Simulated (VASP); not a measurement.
These are PBEsol GGA, VASP's PBE PAW potentials (set 64) (plane waves; VASP) values and carry that method's errors.

The input files of a VASP run:

**KPOINTS**
```
Automatic mesh
0
Gamma
6 6 4
0 0 0
```

**INCAR**
```
! general
SYSTEM  = MgSe
PREC    = Accurate
ENCUT   = 500
LREAL   = .FALSE.
LASPH   = .TRUE.

! electronic loop
EDIFF   = 1E-6
NELM    = 100
ALGO    = Normal
LMAXMIX = 4

! smearing
ISMEAR  = 0
SIGMA   = 0.05

! functional
GGA     = PS

! ions
IBRION  = 2
NSW     = 40
ISIF    = 3
EDIFFG  = -0.02

! output
LWAVE   = .FALSE.
LCHARG  = .FALSE.
```

**POSCAR**
```
MgSe
1
    4.2193985973    -0.0000000000     0.0000000000
   -2.1096992987     3.6541065153     0.0000000000
    0.0000000000    -0.0000000000     6.7854562481
Mg Se
2 2
Direct
  0.3333330000   0.6666670000   0.9976729635
  0.6666670000   0.3333330000   0.4976729635
  0.3333330000   0.6666670000   0.3773270365
  0.6666670000   0.3333330000   0.8773270365
```

POTCAR, in this order: Mg Se (PBE.64 set). Program: vasp_std.

Output of the run:

**OUTCAR**
```
 ion  position               nearest neighbor table
   1  0.333  0.667  0.998-   4 2.57   4 2.57   4 2.57   3 2.58
   2  0.667  0.333  0.498-   3 2.57   3 2.57   3 2.57   4 2.58
   3  0.333  0.667  0.377-   2 2.57   2 2.57   2 2.57   1 2.58
   4  0.667  0.333  0.877-   1 2.57   1 2.57   1 2.57   2 2.58
  LATTYP: Found a hexagonal cell.
 ALAT       =     4.2193985973
 C/A-ratio  =     1.6081572034
 Subroutine PRICEL returns:
 Original cell was already a primitive cell.
 Subroutine GETGRP returns: Found 12 space group operations
The static configuration has the point symmetry C_3v.
 The point group associated with its full space group is C_6v.
The dynamic configuration has the point symmetry C_3v.
 Subroutine INISYM returns: Found 12 space group operations
 Subroutine IBZKPT returns following result:
 Found     21 irreducible k-points:

 Following reciprocal coordinates:
            Coordinates               Weight
  0.000000  0.000000  0.000000      1.000000
  0.166667 -0.000000  0.000000      6.000000
  0.333333 -0.000000  0.000000      6.000000
  0.500000 -0.000000  0.000000      3.000000
  0.166667  0.166667  0.000000      6.000000
  0.333333  0.166667  0.000000     12.000000
  0.333333  0.333333  0.000000      2.000000
  0.000000  0.000000  0.250000      2.000000
  0.166667 -0.000000  0.250000     12.000000
  0.333333 -0.000000  0.250000     12.000000
  0.500000 -0.000000  0.250000      6.000000
  0.166667  0.166667  0.250000     12.000000
  0.333333  0.166667  0.250000     24.000000
  0.333333  0.333333  0.250000      4.000000
  0.000000  0.000000  0.500000      1.000000
  0.166667 -0.000000  0.500000      6.000000
  0.333333 -0.000000  0.500000      6.000000
  0.500000 -0.000000  0.500000      3.000000
  0.166667  0.166667  0.500000      6.000000
  0.333333  0.166667  0.500000     12.000000
  0.333333  0.333333  0.500000      2.000000
   k-points           NKPTS =     21   k-points in BZ     NKDIM =     21   number of bands    NBANDS=     12
   number of dos      NEDOS =    301   number of ions     NIONS =      4
   total plane-waves  NPLWV =  51200
   dimension x,y,z NGX =    32 NGY =   32 NGZ =   50
   dimension x,y,z NGXF=    64 NGYF=   64 NGZF=  100
   ions per type =               2   2
   PREC   = accura    normal or accurate (medium, high low for compatibility)
   ISTART =      0    job   : 0-new  1-cont  2-samecut
   ICHARG =      2    charge: 1-file 2-atom 10-const
   ISPIN  =      1    spin polarized calculation?
   LNONCOLLINEAR =      F non collinear calculations
   LSORBIT =      F    spin-orbit coupling
   INIWAV =      1    electr: 0-lowe 1-rand  2-diag
   ENCUT  =  500.0 eV  36.75 Ry    6.06 a.u.   7.69  7.69 12.37*2*pi/ulx,y,z
   NELM   =    100;   NELMIN=  2; NELMDL= -5     # of ELM steps
   EDIFF  = 0.1E-05   stopping-criterion for ELM
   LREAL  =      F    real-space projection
   NLSPLINE    = F    spline interpolate recip. space projectors
   LMAXMIX     =    4 max onsite mixed and CHGCAR
   VOSKOWN=      0    Vosko Wilk Nusair interpolation
   EDIFFG = -.2E-01   stopping-criterion for IOM
   NSW    =     40    number of steps for IOM
   NBLOCK =      1;   KBLOCK =     40    inner block; outer block
   IBRION =      2    ionic relax: 0-MD 1-quasi-New 2-CG
   NFREE  =      1    steps in history (QN), initial steepest desc. (CG)
   ISIF   =      3    stress and relaxation
   ISYM   =      2    0-nonsym 1-usesym 2-fastsym
   TEIN   =    0.0    initial temperature
   TEBEG  =    0.0;   TEEND  =   0.0 temperature during run
   SMASS  =  -3.00    Nose mass-parameter (am)
   PSTRESS=    0.0 pullay stress
   NELECT =      16.0000    total number of electrons
   EFERMI =   0.00;   METHOD = LEGACY
   ISMEAR =     0;   SIGMA  =   0.05  broadening in eV -4-tet -1-fermi 0-gaus
...
```

### OSZICAR
```
       N       E                     dE             d eps       ncg     rms          rms(c)
DAV:   1     0.673673087777E+02    0.67367E+02   -0.58102E+03   504   0.103E+03
DAV:   2    -0.109457030408E+02   -0.78313E+02   -0.71574E+02   780   0.154E+02
DAV:   3    -0.166733622884E+02   -0.57277E+01   -0.56967E+01   632   0.488E+01
DAV:   4    -0.167464864692E+02   -0.73124E-01   -0.73097E-01   604   0.656E+00
DAV:   5    -0.167473204802E+02   -0.83401E-03   -0.83395E-03   648   0.719E-01    0.414E+00
DAV:   6    -0.161140015641E+02    0.63332E+00   -0.11033E+00   528   0.514E+00    0.255E+00
DAV:   7    -0.160302218235E+02    0.83780E-01   -0.37865E-01   592   0.307E+00    0.126E+00
DAV:   8    -0.160334873099E+02   -0.32655E-02   -0.11716E-02   536   0.780E-01    0.221E-01
DAV:   9    -0.160334550311E+02    0.32279E-04   -0.17078E-04   644   0.998E-02    0.147E-01
DAV:  10    -0.160337534418E+02   -0.29841E-03   -0.79580E-04   532   0.163E-01    0.634E-02
DAV:  11    -0.160337263024E+02    0.27139E-04   -0.73852E-05   624   0.448E-02    0.190E-02
DAV:  12    -0.160337277140E+02   -0.14116E-05   -0.12566E-05   540   0.198E-02    0.693E-03
DAV:  13    -0.160337276951E+02    0.18837E-07   -0.33678E-07   420   0.381E-03
   1 F= -.16033728E+02 E0= -.16033728E+02  d E =-.160337E+02
```

**OUTCAR**
```
------------------------ aborting loop because EDIFF is reached ----------------------------------------
  FORCE on cell =-STRESS in cart. coord.  units (eV):
  Direction    XX          YY          ZZ          XY          YZ          ZX
  --------------------------------------------------------------------------------------
  Total        0.0090480      0.0090480     -0.0042081     -0.0000000     -0.0000000      0.0000000
  in kB        0.1385645      0.1385645     -0.0644447     -0.0000000     -0.0000000      0.0000000
  external PRESSURE =       0.0708948 kB  Pullay stress =       0.0000000 kB
  volume of cell :      104.62
      direct lattice vectors                 reciprocal lattice vectors
     4.219398597  0.000000000  0.000000000     0.237000600  0.136832355  0.000000000
    -2.109699299  3.654106515  0.000000000     0.000000000  0.273664710  0.000000000
     0.000000000  0.000000000  6.785456248     0.000000000  0.000000000  0.147374025
 POSITION                                       TOTAL-FORCE (eV/Angst)
 -----------------------------------------------------------------------------------
     -0.00000      2.43607      6.76967        -0.000000      0.000000     -0.001051
      2.10970      1.21803      3.37694         0.000000      0.000000     -0.001051
     -0.00000      2.43607      2.56034        -0.000000     -0.000000      0.001051
      2.10970      1.21803      5.95306         0.000000      0.000000      0.001051
 -----------------------------------------------------------------------------------
    total drift:                               -0.000751      0.000433     -0.000283
  FREE ENERGIE OF THE ION-ELECTRON SYSTEM (eV)
  ---------------------------------------------------
  free  energy   TOTEN  =       -16.0337276951 eV

  energy  without entropy=      -16.0337276951  energy(sigma->0) =      -16.03372770

 reached required accuracy - stopping structural energy minimisation
```
(Selected blocks of OUTCAR.)

The structure was generated: MgSe was put into the wurtzite type (P6_3mc), which need not be its known phase. It was relaxed first.
